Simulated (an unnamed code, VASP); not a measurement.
# Cross-check of Al27SO2 (SO2 on Al(111), bridge site) between VASP and the unnamed code, part 2 of 2

One calculation is typed for both programs; each brings its own data sets. How far apart do they land? The cell is taken from a series of runs on this material, whose earlier steps may have relaxed, scaled, displaced or heated it; both programs get it as it stands.

VASP 6.6.1 and the unnamed code.

So far: The starting structure; VASP: single point, PBE with D3(BJ).

### Step 3. The unnamed code: single point, PBE with D3(BJ)

Level of this step: the unnamed code beside VASP: Kohn-Sham DFT, plane waves, PBE with D3(BJ) (unnamed code).

The unnamed code runs on its default PAW (the set named soft_2) files.

The same cell, functional, mesh and smearing now go to the unnamed code, which takes its cutoff from its data sets.

The input, input.yaml:

```yaml
crystal:
  lattice:
    - [8.5913473914, 0.0, 0.0]
    - [4.2956736957, 7.4403250937, 0.0]
    - [0.0, 0.0, 23.8670731804]
  atoms:
    - { symbol: Al, position: [0.11111111, 0.11111111, 0.3561391854] }
    - { symbol: Al, position: [0.11111111, 0.44444444, 0.3561391854] }
    - { symbol: Al, position: [0.11111111, 0.77777778, 0.3561391854] }
    - { symbol: Al, position: [0.44444444, 0.11111111, 0.3561391854] }
    - { symbol: Al, position: [0.44444444, 0.44444444, 0.3561391854] }
    - { symbol: Al, position: [0.44444444, 0.77777778, 0.3561391854] }
    - { symbol: Al, position: [0.77777778, 0.11111111, 0.3561391854] }
    - { symbol: Al, position: [0.77777778, 0.44444444, 0.3561391854] }
    - { symbol: Al, position: [0.77777778, 0.77777778, 0.3561391854] }
    - { symbol: Al, position: [0.2185335174, 0.2233899771, 0.4557583822] }
    - { symbol: Al, position: [0.221580394, 0.555815138, 0.4505877495] }
    - { symbol: Al, position: [0.2214582112, 0.8904300907, 0.4553032336] }
    - { symbol: Al, position: [0.5559410324, 0.2214602557, 0.4508690596] }
    - { symbol: Al, position: [0.5559434362, 0.5558188395, 0.4505879349] }
    - { symbol: Al, position: [0.5579645657, 0.8883505359, 0.4501614566] }
    - { symbol: Al, position: [0.8914144901, 0.2234039825, 0.4557570679] }
    - { symbol: Al, position: [0.8877810641, 0.557783843, 0.4508396228] }
    - { symbol: Al, position: [0.8870267537, 0.8883500698, 0.4501604641] }
    - { symbol: Al, position: [-0.0157858509, -0.0123252458, 0.5479029827] }
    - { symbol: Al, position: [-0.0135307008, 0.36042215, 0.5526982309] }
    - { symbol: Al, position: [0.0032761459, 0.6648576181, 0.5459225913] }
    - { symbol: Al, position: [0.3614538912, -0.0123249163, 0.5479145858] }
    - { symbol: Al, position: [0.3353578115, 0.334675586, 0.5460718411] }
    - { symbol: Al, position: [0.3360358724, 0.6612820929, 0.5457642316] }
    - { symbol: Al, position: [0.6656994513, 0.0019507918, 0.5465868018] }
    - { symbol: Al, position: [0.6633163755, 0.3346807169, 0.546073103] }
    - { symbol: Al, position: [0.6652173385, 0.6648654155, 0.5459210379] }
    - { symbol: S, position: [0.1410138053, 0.051261872, 0.6212266424] }
    - { symbol: O, position: [0.1798067474, 0.9736287523, 0.6780891732] }
    - { symbol: O, position: [1.0333156068, 0.2666593198, 0.6236673335] }
kpoints:
  mp_grid: { grid: [12, 12, 1] }
hamiltonian:
  xc: pbe
  dispersion: d3bj
scf:
  occupations: { method: fermi_dirac, width: 0.05 }
  convergence: { dr2_threshold: 1.0e-09 }
  n_extra_bands: 54
efield:
  axis: 3
  dipole_correction: true
  ramp_position: 0.97
  ramp_width: 0.06
output:
  band_densities:
    - { e_range: [-0.1, 0] }
    - { e_range: [-0.5, 0] }
    - { e_range: [-1.0, 0] }
    - { e_range: [0, 0.1] }
    - { e_range: [0, 0.5] }
    - { e_range: [0, 1.0] }
    - { e_range: [-2.0, -1.8] }
    - { e_range: [-1.8, -1.6] }
    - { e_range: [-1.6, -1.4] }
    - { e_range: [-1.4, -1.2] }
    - { e_range: [-1.2, -1.0] }
    - { e_range: [-1.0, -0.8] }
    - { e_range: [-0.8, -0.6] }
    - { e_range: [-0.6, -0.4] }
    - { e_range: [-0.4, -0.2] }
    - { e_range: [-0.2, 0.0] }
    - { e_range: [0.0, 0.2] }
    - { e_range: [0.2, 0.4] }
    - { e_range: [0.4, 0.6] }
    - { e_range: [0.6, 0.8] }
    - { e_range: [0.8, 1.0] }
    - { e_range: [1.0, 1.2] }
    - { e_range: [1.2, 1.4] }
    - { e_range: [1.4, 1.6] }
    - { e_range: [1.6, 1.8] }
    - { e_range: [1.8, 2.0] }
  band_residual_tolerance: 0.0001
  dos: { projected: true, e_range: [-5, 4] }
  write_potential: true
  write_density: true
  volumetric_format: npy
```

On the command line:

```
dft run input.yaml --threads 4 --pin off --max-ram 6144MiB --backend cpu --events-out ev --progress --plain --runs-dir out
```

Numbers of over 12 decimals in the logs are rounded to 6 here.

The program printed:

```text
scf.n_extra_bands = 54 over 50 filled bands (N_el = 99.0): the run solves 104 bands
Engine: dft, aarch64-unknown-linux-gnu
Pseudopotentials: kind: paw
Pseudopotential: Al, paw, valence charge 3, recommended cutoff 420 eV (normal), Al.paw
Pseudopotential: S, paw, valence charge 6, recommended cutoff 420 eV (normal), S.paw
Pseudopotential: O, paw, valence charge 6, recommended cutoff 420 eV (normal), O.paw
Functional definition: PBE
  parameter kappa = 0.804
  parameter beta = 0.066725
  exchange = pbe_x(kappa = kappa, mu = beta*pi^2/3)
  correlation = pbe_c(beta = beta)
Crystal: 30 atoms, lattice volume = 1525.641 Å³
Basis set: ecut = 420 eV, 29773 PW (Γ)
Bands: 104, of which v1, the nominal top of the filled ones, is band 50 counted from 1 (49 counted from 0)
Symmetry: 1 space group operations
Space group: P1 (ITA 1), of the structure as read, at distance tolerance 1.2e-4 Å
k-points: 74 of 144 (time reversal used)
Non-local potential: Al, projectors of the file, l = 0: 2, l = 1: 2, l = 2: 1
Non-local potential: S, projectors of the file, l = 0: 2, l = 1: 2, l = 2: 2
Non-local potential: O, projectors of the file, l = 0: 2, l = 1: 2, l = 2: 1
PAW form: soft (Blöchl's): semilocal exchange-correlation on the pseudo side does not see the compensation charge
PAW one-centre angular grid: Al, 110 points (default); XC on 64 Gauss nodes
PAW one-centre angular grid: S, 110 points (default); XC on 64 Gauss nodes
PAW one-centre angular grid: O, 110 points (default); XC on 64 Gauss nodes
Initial density: superposition of atomic densities (neutral atoms: chi_scale 0, normalization atom), corrected by the library's trained network
Initial wavefunctions: pseudopotential atomic-orbital guess
Functional: x = pbe(κ = 0.804, μ = 0.219515), c = pbe(β = 0.066725)
SCF iter   1: F=—  HF=-16548.787195 eV  |F-HF|=—  |Δ(HF+E_count)|=         —  Δρ=2.08e-3  dr2=4.11e-1  ethr=1.77e-3  p=-0.401 e·Å  D=-4.75e-2 V/Å  ΔV_dip=1.13 eV  dr2_dipole=3.22e-2  V_vac-E_F(+/−)=5.12/3.98 eV  ⟨swp⟩=7.5  Hψ=40602  notcnv=0  defer=2317
efield: sawtooth ramp at fractional position 0.9700 (set: `efield.ramp_position`, or a place that a band, a saddle search or an elastic batch's reference lends), width 0.0600; the density the first Hamiltonian is built on has a dipole p = -0.401 e·Å; the dipole correction subtracts the counter field D = -4.75e-2 V/Å, which shifts the + side's vacuum level by +1.13 eV against the − side's; the planar-averaged density in the ramp window peaks in size at 6.1e-6 e/Å³
preconditioner: auto → LDOS  [metal: Δε(μ)=0.005 eV  Ē_g=8.064 eV  σ=0.050 eV  W_gap=0.03  n_scr=138 (ndim 8)  ℏωp=9.3 eV  f_vac=0.579  D(μ)=11.38/eV (n_scr^D=50)  β→1.0]
SCF iter   2: F=—  HF=-16548.750799 eV  |F-HF|=—  |Δ(HF+E_count)|=   3.64e-2  Δρ=1.15e-3  dr2=5.24e-2  ethr=4.15e-4  p=-0.431 e·Å  D=-5.11e-2 V/Å  ΔV_dip=1.22 eV  dr2_dipole=7.50e-3  V_vac-E_F(+/−)=5.20/3.98 eV  ⟨swp⟩=2.2  Hψ=11138  notcnv=0  defer=2849
SCF iter   3: F=—  HF=-16548.748265 eV  |F-HF|=—  |Δ(HF+E_count)|=   2.53e-3  Δρ=3.61e-4  dr2=2.68e-3  ethr=5.29e-5  p=-0.447 e·Å  D=-5.30e-2 V/Å  ΔV_dip=1.27 eV  dr2_dipole=9.36e-7  V_vac-E_F(+/−)=5.24/3.97 eV  ⟨swp⟩=2.0  Hψ=9157  notcnv=0  defer=2853
SCF iter   4: F=—  HF=-16548.748142 eV  |F-HF|=—  |Δ(HF+E_count)|=   1.23e-4  Δρ=1.50e-4  dr2=2.89e-4  ethr=2.70e-6  p=-0.446 e·Å  D=-5.29e-2 V/Å  ΔV_dip=1.26 eV  dr2_dipole=1.04e-7  V_vac-E_F(+/−)=5.23/3.97 eV  ⟨swp⟩=2.3  Hψ=8587  notcnv=0  defer=2853
SCF iter   5: F=—  HF=-16548.748129 eV  |F-HF|=—  |Δ(HF+E_count)|=   1.24e-5  Δρ=2.05e-5  dr2=7.97e-6  ethr=2.92e-7  p=-0.447 e·Å  D=-5.30e-2 V/Å  ΔV_dip=1.27 eV  dr2_dipole=6.79e-10  V_vac-E_F(+/−)=5.23/3.96 eV  ⟨swp⟩=2.9  Hψ=8800  notcnv=0  defer=2853
SCF iter   6: F=—  HF=-16548.747975 eV  |F-HF|=—  |Δ(HF+E_count)|=   1.54e-4  Δρ=5.99e-6  dr2=7.86e-7  ethr=8.05e-9  p=-0.447 e·Å  D=-5.30e-2 V/Å  ΔV_dip=1.27 eV  dr2_dipole=2.66e-10  V_vac-E_F(+/−)=5.23/3.96 eV  ⟨swp⟩=2.4  Hψ=10625  notcnv=0  defer=2853
SCF iter   7: F=—  HF=-16548.747976 eV  |F-HF|=—  |Δ(HF+E_count)|=   9.09e-7  Δρ=1.88e-6  dr2=8.26e-8  ethr=7.94e-10  p=-0.447 e·Å  D=-5.30e-2 V/Å  ΔV_dip=1.27 eV  dr2_dipole=2.28e-10  V_vac-E_F(+/−)=5.23/3.96 eV  ⟨swp⟩=2.0  Hψ=8626  notcnv=0  defer=2853
SCF iter   8: F=—  HF=-16548.747976 eV  |F-HF|=—  |Δ(HF+E_count)|=   6.87e-8  Δρ=4.59e-7  dr2=3.52e-9  ethr=8.34e-11  p=-0.447 e·Å  D=-5.30e-2 V/Å  ΔV_dip=1.27 eV  dr2_dipole=6.78e-14  V_vac-E_F(+/−)=5.23/3.96 eV  ⟨swp⟩=2.1  Hψ=8739  notcnv=0  defer=2853
SCF iter   9: F=-16548.747976 eV  HF=-16548.747976 eV  |F-HF|=4.58e-10  |Δ(HF+E_count)|=   6.66e-9  Δρ=1.44e-7  dr2=3.37e-10  ethr=1.01e-12  p=-0.447 e·Å  D=-5.30e-2 V/Å  ΔV_dip=1.27 eV  dr2_dipole=3.66e-12  V_vac-E_F(+/−)=5.23/3.96 eV  ⟨swp⟩=37.6  Hψ=76180  notcnv=0
SCF 1 converged in 9 iterations: F = -16548.747976 eV  dr2 = 3.37e-10
[...]
SCF converged after 9 iterations
the last check of whether an eigenvalue changes by more than its tolerance under the output density was not made (no_room)
Free energy (F): -16548.747976 eV
Harris-Foulkes:  -16548.747976 eV  (|F-HF|=4.58e-10)
Internal energy: -16548.655854 eV  (E = F + TS)
E sigma→0 (E₀):  -16548.701915 eV
Entropy (-TS):   -0.092122 eV (-3.071 meV/atom)
Fermi energy:    -0.616797 eV
Dipole field:    D = -0.053028 V/Å  (p = -0.447092 e·Å, saw-weighted, corrected)
Work function:   Φ+ = 5.2291 eV   Φ− = 3.9635 eV
Levels:          The Fermi level and band energies are counted from a zero that moves with the ramp; work functions are not
--- Per-component energies (eV) ---
  E_band       = -574.034892
  E_kinetic    = 1055.361052
  E_local      = -24420.520261  (includes V_loc(G=0)·N_el)
  E_nonlocal   = 407.050253
  E_hartree    = 11799.832036
  E_xc         = -1303.260214
  E_vxc        = -1038.266455  (∫ρ·V_xc dr)
  E_paw        = -13534.629365  (= ΣΔE_a)
  E_vpaw       = -175.628263  (= ΣTr[D̂ρ^β])
  E_aug_tail   = 0.004755  (compensation charges beyond the density's cutoff)
  E_efield     = 0.011854  (sawtooth field / dipole correction)
  E_vefield    = -1.699697  (∫n·V_field dr)
  E_ewald      = 9454.174062
  E_disp       = -6.680028  (pairwise vdW)
  E_smearing   = -0.092122  (= −TS)
  E_closure    = -0.000000  (closes the sum)
  Σ components = -16548.747976   (vs F -16548.747976, Δ=0.00e0)
--- Band table (eV; the first three rows and the last of 74) ---
  k-point 0: bands = [... 46 lower, -1.2532, -1.2385, -1.1135, -0.9273, -0.7973, -0.7770, -0.7646, -0.5702, ... 50 higher]
  k-point 1: bands = [... 46 lower, -1.2467, -1.0939, -1.0730, -0.9051, -0.6870, -0.6147, -0.4568, -0.2798, ... 50 higher]
  k-point 2: bands = [... 46 lower, -1.2488, -1.0063, -0.7909, -0.7488, -0.5774, -0.3973, -0.3293, -0.0655, ... 50 higher]
  k-point 73: bands = [... 46 lower, -1.1595, -1.0659, -0.8783, -0.7187, -0.4556, -0.3503, 0.4431, 0.5423, ... 50 higher]
--- Band densities, each state counted as filled ---
  window                                       electrons  max residual (eV)  cut levels
  e_range: [-0.1, 0]                            0.888889             6.8e-6           0
  e_range: [-0.5, 0]                            5.583333             6.8e-6           0
  e_range: [-1, 0]                             11.430556             6.8e-6           0
  e_range: [0, 0.1]                             1.138889             2.6e-5           0
  e_range: [0, 0.5]                             6.083333             4.8e-5           0
  e_range: [0, 1]                              12.222222             4.8e-5           0
  e_range: [-2, -1.8]                           2.763889             2.7e-6           0
  e_range: [-1.8, -1.6]                         2.027778             2.6e-6           0
  e_range: [-1.6, -1.4]                         2.361111             2.7e-6           0
  e_range: [-1.4, -1.2]                         1.916667             2.6e-6           0
  e_range: [-1.2, -1]                           2.833333             2.5e-6           0
  e_range: [-1, -0.8]                           2.333333             2.5e-6           0
  e_range: [-0.8, -0.6]                         2.111111             2.6e-6           0
  e_range: [-0.6, -0.4]                         2.388889             2.7e-6           0
  e_range: [-0.4, -0.2]                         2.777778             3.5e-6           0
  e_range: [-0.2, 0]                            1.819444             6.8e-6           0
  e_range: [0, 0.2]                             2.583333             4.8e-5           0
  e_range: [0.2, 0.4]                           2.208333             4.5e-5           0
  e_range: [0.4, 0.6]                           2.625000             4.2e-5           0
  e_range: [0.6, 0.8]                           2.472222             3.5e-5           0
  e_range: [0.8, 1]                             2.333333             3.5e-5           0
  e_range: [1, 1.2]                             3.138889             3.5e-5           0
  e_range: [1.2, 1.4]                           2.916667             3.3e-5           0
  e_range: [1.4, 1.6]                           2.944444             3.5e-5           0
  e_range: [1.6, 1.8]                           3.611111             3.5e-5           0
  e_range: [1.8, 2]                             2.902778             3.5e-5           0
```

Elapsed: 12 min, on 4 threads of Arm Neoverse V1, shared host; peak memory 5.4 GiB.

In the SCF lines HF is the Harris–Foulkes energy and dr2 the Hartree energy of the density residual, in eV; the loop may stop once dr2 is under the threshold and the program's other checks hold. Hψ counts applications of the Hamiltonian.

### Step 4. Comparison

Known differences besides the potentials themselves: the cutoff is 420 eV in the unnamed code and 520 eV in VASP. Total energies have different zeros and are not compared.

Both answers:

```csv
quantity,unnamed code,VASP,difference
"work function, lower of the two faces (eV)",3.96,3.97,0.00
"work function, higher of the two faces (eV)",5.23,5.26,-0.03
```

Where the cell holds vacuum, a pressure given here is an average over it and none of the material.

### Step 5. Outcome

```
difference in work function, higher of the two faces (single point, PBE with D3(BJ)) : -0.027 eV
```

What this shows: The difference in work function, higher of the two faces is -0.027 eV (single point, PBE with D3(BJ)). Such differences can come from data sets, numerical settings and the points named under the comparisons, not from the functional's error against experiment.

[Lines on the potential files, build, host, timing and source positions are cut from VASP's logs without a mark.]

[Logs are printed without paths, hosts, clocks, repeated set-up lines and the standing remarks that a program may print on its own settings, such as how far it seeks lower states.]

[Hosts, paths, dates, database ids (printed as entryN), source tags and the programs' standing remarks are cut or masked in the printed files.]

[VASP runs that did not converge can be left out without a line of their own.]
